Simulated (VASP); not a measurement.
These are PBE GGA, VASP's PBE PAW potentials (set 64) (plane waves; VASP) values and carry that method's errors.

Input for VASP

File KPOINTS:
```
Automatic mesh
0
Gamma
7 5 1
0 0 0
```

**POSCAR**
```
LiH(110) slab
1
    2.8272744949     0.0000000000     0.0000000000
    0.0000000000     3.9983694740     0.0000000000
    0.0000000000     0.0000000000    26.0089847715
Li H
8 8
Direct
  0.0000000000   0.0000000000   0.3146101390
  0.5000000000   0.5000000000   0.3599218730
  0.0000000000   0.0000000000   0.4193999545
  0.5000000000   0.5000000000   0.4721902830
  0.0000000000   0.0000000000   0.5278097170
  0.5000000000   0.5000000000   0.5806000455
  0.0000000000   0.0000000000   0.6400781270
  0.5000000000   0.5000000000   0.6853898610
  0.5000000000   0.0000000000   0.3621824930
  0.0000000000   0.5000000000   0.3103009917
  0.5000000000   0.0000000000   0.4724486499
  0.0000000000   0.5000000000   0.4186207136
  0.5000000000   0.0000000000   0.5813792864
  0.0000000000   0.5000000000   0.5275513501
  0.5000000000   0.0000000000   0.6896990083
  0.0000000000   0.5000000000   0.6378175070
```

### INCAR
```
ALGO = Normal
DIPOL = 0.5 0.5 0.5
EDIFF = 1E-6
ENCUT = 450
GGA = PE
IDIPOL = 3
ISMEAR = 0
LASPH = .TRUE.
LCHARG = .FALSE.
LDIPOL = .TRUE.
LORBIT = 11
LREAL = .FALSE.
LVHAR = .TRUE.
LWAVE = .FALSE.
NELM = 100
NELMIN = 4
PREC = Normal
SIGMA = 0.05
SYSTEM = LiH(110) slab
```

POTCAR, in this order: Li_sv H (PBE.64 set). Program: vasp_std. Read from the step before: WAVECAR.

The run wrote:

OUTCAR:
```
 ion  position               nearest neighbor table
   1  0.000  0.000  0.315-
   2  0.500  0.500  0.360-
   3  0.000  0.000  0.419-
   4  0.500  0.500  0.472-
   5  0.000  0.000  0.528-
   6  0.500  0.500  0.581-
   7  0.000  0.000  0.640-
   8  0.500  0.500  0.685-
   9  0.500  0.000  0.362-
  10  0.000  0.500  0.310-
  11  0.500  0.000  0.472-
  12  0.000  0.500  0.419-
  13  0.500  0.000  0.581-
  14  0.000  0.500  0.528-
  15  0.500  0.000  0.690-
  16  0.000  0.500  0.638-
  LATTYP: Found a simple orthorhombic cell.
 ALAT       =     2.8272744949
 B/A-ratio  =     1.4142133992
 C/A-ratio  =     9.1993136211
 Subroutine PRICEL returns:
 Original cell was already a primitive cell.
 Subroutine GETGRP returns: Found  8 space group operations
The static configuration has the point symmetry C_2v.
...
```

File OSZICAR:
```
       N       E                     dE             d eps       ncg     rms          rms(c)
DAV:   1    -0.480175374161E+02   -0.48018E+02   -0.98489E-06   654   0.274E-02    0.278E-03
DAV:   2    -0.480175365493E+02    0.86679E-06   -0.57638E-06   670   0.129E-02    0.217E-03
DAV:   3    -0.480175354255E+02    0.11238E-05   -0.95622E-07   653   0.949E-03    0.596E-04
DAV:   4    -0.480175353428E+02    0.82769E-07   -0.71878E-07   623   0.518E-03
   1 F= -.48017535E+02 E0= -.48017535E+02  d E =-.971176E-26
```

File OUTCAR:
```
------------------------ aborting loop because EDIFF is reached ----------------------------------------
  FORCE on cell =-STRESS in cart. coord.  units (eV):
  Direction    XX          YY          ZZ          XY          YZ          ZX
  --------------------------------------------------------------------------------------
  Total        0.9285545     -3.4355694     -1.2589012      0.0000000      0.0000000      0.0000000
  in kB        5.0599205    -18.7212570     -6.8600603      0.0000000      0.0000000      0.0000000
  external PRESSURE =      -6.8404656 kB  Pullay stress =       0.0000000 kB
  volume of cell :      294.02
      direct lattice vectors                 reciprocal lattice vectors
     2.827274495  0.000000000  0.000000000     0.353697528  0.000000000  0.000000000
     0.000000000  3.998369474  0.000000000     0.000000000  0.250101949  0.000000000
     0.000000000  0.000000000 26.008984771     0.000000000  0.000000000  0.038448252
 POSITION                                       TOTAL-FORCE (eV/Angst)
 -----------------------------------------------------------------------------------
      0.00000      0.00000      8.18269         0.000000      0.000000      0.006368
      1.41364      1.99918      9.36120         0.000000      0.000000      0.012366
      0.00000      0.00000     10.90817         0.000000      0.000000      0.003824
      1.41364      1.99918     12.28119         0.000000      0.000000     -0.024039
      0.00000      0.00000     13.72779         0.000000      0.000000      0.024039
      1.41364      1.99918     15.10082         0.000000      0.000000     -0.003824
      0.00000      0.00000     16.64778         0.000000      0.000000     -0.012366
      1.41364      1.99918     17.82629         0.000000      0.000000     -0.006368
      1.41364      0.00000      9.42000         0.000000      0.000000     -0.001291
      0.00000      1.99918      8.07061         0.000000      0.000000      0.003788
      1.41364      0.00000     12.28791         0.000000      0.000000      0.002412
      0.00000      1.99918     10.88790         0.000000      0.000000     -0.012590
      1.41364      0.00000     15.12109         0.000000      0.000000      0.012590
      0.00000      1.99918     13.72108         0.000000      0.000000     -0.002412
      1.41364      0.00000     17.93837         0.000000      0.000000     -0.003788
      0.00000      1.99918     16.58899         0.000000      0.000000      0.001291
 -----------------------------------------------------------------------------------
    total drift:                                0.000000      0.000000      0.000000
  FREE ENERGIE OF THE ION-ELECTRON SYSTEM (eV)
  ---------------------------------------------------
  free  energy   TOTEN  =       -48.0175353428 eV

  energy  without entropy=      -48.0175353428  energy(sigma->0) =      -48.01753534

 total charge

# of ion       s       p       d       tot
------------------------------------------
    1        2.020   0.053   0.000   2.073
    2        2.021   0.062   0.000   2.083
    3        2.020   0.057   0.000   2.077
    4        2.020   0.058   0.000   2.079
    5        2.020   0.058   0.000   2.079
    6        2.020   0.057   0.000   2.077
    7        2.021   0.062   0.000   2.083
    8        2.020   0.053   0.000   2.073
    9        0.554   0.002   0.000   0.556
   10        0.532   0.001   0.000   0.533
   11        0.548   0.002   0.000   0.549
   12        0.543   0.002   0.000   0.544
   13        0.543   0.002   0.000   0.544
   14        0.548   0.002   0.000   0.549
   15        0.532   0.001   0.000   0.533
   16        0.554   0.002   0.000   0.556
--------------------------------------------------
tot         20.513   0.474   0.000  20.988
```
(Selected blocks of OUTCAR.)

At this cut-off the stress carries a Pulay error, which pulls relaxed volumes low.

The cell is a thin slab with vacuum, built from LiH (rock salt): (110) face.
